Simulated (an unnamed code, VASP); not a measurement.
# Ni9Sb (Ni(110)-(1x2)-Sb surface alloy): VASP beside the unnamed code, part 3 of 3

One calculation is typed for both programs; each brings its own data sets. How far apart do they land? Of the first pair: The structure shown is the start of the unnamed-code relaxation below; VASP solves that cell, so the two are compared at the walk's first step.

VASP 6.6.1 and the unnamed code.

So far. Step 5 (unnamed code: relaxation, LDA): This is the run of step 2 again, met here at its other cell.

## 6. VASP: single point, LDA, relaxed atoms in a fixed cell, pair 2

Level of this step: LDA, spin-polarised from a ferromagnetic start; plane waves and PAW (Ni, Sb) (VASP).

The same cell, functional (in two slightly different forms), mesh and smearing now go to VASP, with its own data sets.

INCAR

```
SYSTEM = Ni9Sb
PREC = Accurate
ENCUT = 520
EDIFF = 1E-06
NELM = 200
ISMEAR = -1
SIGMA = 0.1
LREAL = .FALSE.
ALGO = Normal
GGA = PW92
NBANDS = 66
ISPIN = 2
MAGMOM = 0.74 0.73 0.63 0.63 0.56 0.45 0.27 0.27 0.6 -0
LASPH = .TRUE.
LMAXMIX = 4
LORBIT = 11
LWAVE = .FALSE.
LCHARG = .FALSE.
ISIF = 2
LDIPOL = .TRUE.
IDIPOL = 3
DIPOL = 0.5 0.5 0.485
LVHAR = .TRUE.
GGA_COMPAT = .FALSE.
NELMDL = -8
KPAR = 2
```

POSCAR

```
Ni9Sb
1.0
    7.0400000000      0.0000000000      0.0000000000
    0.0000000000      2.4890158698      0.0000000000
    0.0000000000      0.0000000000     22.5180317396
Ni Sb
9 1
Direct
    0.0000000000      0.0000000000      0.3774752651
    0.5000000000      0.0000000000      0.3774752651
    0.2500000000      0.5000000000      0.4327424372
    0.7500000000      0.5000000000      0.4327424372
    0.0000000000      0.0000000000      0.4814213989
    0.5000000000      0.0000000000      0.4831081852
    0.2465660871      0.5000000000      0.5392014991
    0.7534339129      0.5000000000      0.5392014991
    0.0000000000      0.0000000000      0.5844024810
    0.5000000000      0.0000000000      0.6012426770
```

KPOINTS

```
Automatic mesh
0
Gamma
4 11 1
0 0 0
```

The projector-augmented-wave data sets are Ni and Sb (LDA family, release 64).

Run with:

```bash
$ mpirun -np 2 vasp_std
```

Output:

```text
[banner, memory and clock lines left out]
running    2 mpi-ranks, on    1 nodes
[...]
[... a notice as in an earlier step ...]

 LDA part: xc-table for (Slater(with rela. corr.)+PW92), standard interpolation
 POSCAR, INCAR and KPOINTS ok, starting setup
[...]
entering main loop
       N       E                     dE             d eps       ncg     rms          rms(c)
DAV:   1     0.681831432841E+03    0.68183E+03   -0.39669E+04  4752   0.140E+03
DAV:   2    -0.110635502230E+02   -0.69289E+03   -0.65897E+03  4812   0.325E+02
DAV:   3    -0.657577876094E+02   -0.54694E+02   -0.51397E+02  5312   0.129E+02
DAV:   4    -0.671889244659E+02   -0.14311E+01   -0.14203E+01  5316   0.222E+01
[...]
DAV:  46    -0.584522796242E+02   -0.70073E-05   -0.40052E-07  3304   0.381E-03    0.150E-03
DAV:  47    -0.584522834826E+02   -0.38584E-05   -0.22818E-07  3236   0.213E-03    0.129E-03
DAV:  48    -0.584522843552E+02   -0.87259E-06   -0.37690E-08  3254   0.147E-03
   1 F= -.58452284E+02 E0= -.58170140E+02  d E =-.564290E+00  mag=     4.5656
```

Hardware: 2 MPI ranks of Intel Xeon 6975P-C (Granite Rapids), shared host.

OUTCAR, selected parts (step 6):

```text
  Total       -9.1706184      1.2436474     -2.5000053      0.0000000      0.0000000      0.0000000
  in kB      -37.2373231      5.0498338    -10.1512790      0.0000000      0.0000000      0.0000000
  external PRESSURE =     -14.1129227 kB  Pullay stress =       0.0000000 kB

 POSITION                                       TOTAL-FORCE (eV/Angst)
 -----------------------------------------------------------------------------------
      0.00000      0.00000      8.50000         0.000000      0.000000      0.916553
      3.52000      0.00000      8.50000         0.000000      0.000000      1.034048
      1.76000      1.24451      9.74451         0.094559      0.000000     -0.955807
      5.28000      1.24451      9.74451        -0.094559     -0.000000     -0.955807
      0.00000      0.00000     10.84066         0.000000      0.000000     -0.002201
      3.52000      0.00000     10.87865         0.000000      0.000000     -0.016722
      1.73583      1.24451     12.14176        -0.021041      0.000000     -0.012083
      5.30417      1.24451     12.14176         0.021041     -0.000000     -0.012083
      0.00000      0.00000     13.15959         0.000000      0.000000     -0.010322
      3.52000      0.00000     13.53880         0.000000      0.000000      0.014425
 -----------------------------------------------------------------------------------
    total drift:                                0.000000      0.000000      0.001143

  FREE ENERGIE OF THE ION-ELECTRON SYSTEM (eV)
  ---------------------------------------------------
  free  energy   TOTEN  =       -58.4522843552 eV

  energy  without entropy=      -57.8879948334  energy(sigma->0) =      -58.17013959

 magnetization (x)
# of ion       s       p       d       tot
------------------------------------------
    1        0.001  -0.007   0.722   0.716
    2       -0.000  -0.010   0.705   0.695
    3       -0.004  -0.017   0.611   0.591
    4       -0.004  -0.017   0.611   0.591
    5       -0.005  -0.014   0.541   0.522
    6       -0.005  -0.013   0.426   0.408
    7       -0.004  -0.012   0.257   0.241
    8       -0.004  -0.012   0.257   0.241
    9       -0.001  -0.004   0.571   0.566
   10        0.001  -0.002  -0.001  -0.002
--------------------------------------------------
tot         -0.025  -0.107   4.701   4.569

[... 2 parts as in an earlier step ...]

[... 1 further part left out ...]
[key lines of the parts left out:]
E-fermi :  -0.3198
```

## 7. Side by side

What differs besides the data sets and the points named for the pairs above, as far as they apply: the data sets hold 177 valence electrons in the unnamed code (on its default PAW (the set named soft_2) files) and 95 in VASP; site moments are counted in spheres of each program's own size. Total energies have different zeros and are not compared.

The two programs side by side:

```
                                   quantity  unnamed  VASP  difference
                          total moment (μB)    4.73  4.57       +0.16
                         moment on Ni1 (μB)    0.74  0.72       +0.03
                         moment on Ni2 (μB)    0.73  0.69       +0.03
                         moment on Ni3 (μB)    0.63  0.59       +0.04
                         moment on Ni4 (μB)    0.63  0.59       +0.04
                         moment on Ni9 (μB)    0.60  0.57       +0.03
                         moment on Ni5 (μB)    0.56  0.52       +0.04
                         moment on Ni6 (μB)    0.45  0.41       +0.04
                         moment on Ni7 (μB)    0.27  0.24       +0.03
 work function, lower of the two faces (eV)    4.40  4.39       +0.01
work function, higher of the two faces (eV)    4.84  4.82       +0.02
```

Forces (eV/Å; atoms numbered as in POSCAR):

```
atom        unnamed x, y, z           VASP x, y, z
 Ni1    0.000, 0.000, 0.919    0.000, 0.000, 0.917
 Ni2    0.000, 0.000, 1.039    0.000, 0.000, 1.034
 Ni3   0.093, 0.000, -0.979   0.095, 0.000, -0.956
 Ni4  -0.093, 0.000, -0.979  -0.095, 0.000, -0.956
 Ni5    0.000, 0.000, 0.001   0.000, 0.000, -0.002
 Ni6    0.000, 0.000, 0.003   0.000, 0.000, -0.017
 Ni7  -0.002, 0.000, -0.001  -0.021, 0.000, -0.012
 Ni8   0.002, 0.000, -0.001   0.021, 0.000, -0.012
 Ni9   0.000, 0.000, -0.002   0.000, 0.000, -0.010
Sb10    0.000, 0.000, 0.000    0.000, 0.000, 0.014
```

The forces differ by 9.6 meV/Å r.m.s., which is 2.7 % of the r.m.s. force of 0.354 eV/Å (both taken over all components). Where the cell holds vacuum, a pressure given here is an average over it and none of the material.

## 8. Results

* r.m.s. force difference (single point, LDA, start cell, pair 1): 1.2 % of the r.m.s. force
* r.m.s. force difference (single point, LDA, relaxed atoms in a fixed cell, pair 2): 2.7 % of the r.m.s. force

**Reading.** The r.m.s. force difference is 2.7 % of the r.m.s. force (single point, LDA, relaxed atoms in a fixed cell, pair 2), within the 3 % picked in this series as the mark of a large difference. The data sets hold unlike numbers of valence electrons (177 in the unnamed code and 95 in VASP), so part of the differences may come from the potentials. Such differences can come from data sets, numerical settings and the points named under the comparisons, not from the functional's error against experiment.

[Lines on the potential files, build, host, timing and source positions are cut from VASP's logs without a mark.]

[Logs are printed without paths, hosts, clocks, repeated set-up lines and the standing remarks that a program may print on its own settings, such as how far it seeks lower states.]

[Hosts, paths, dates, database ids (printed as entryN), source tags and the programs' standing remarks are cut or masked in the printed files.]

[VASP runs that did not converge can be left out without a line of their own.]
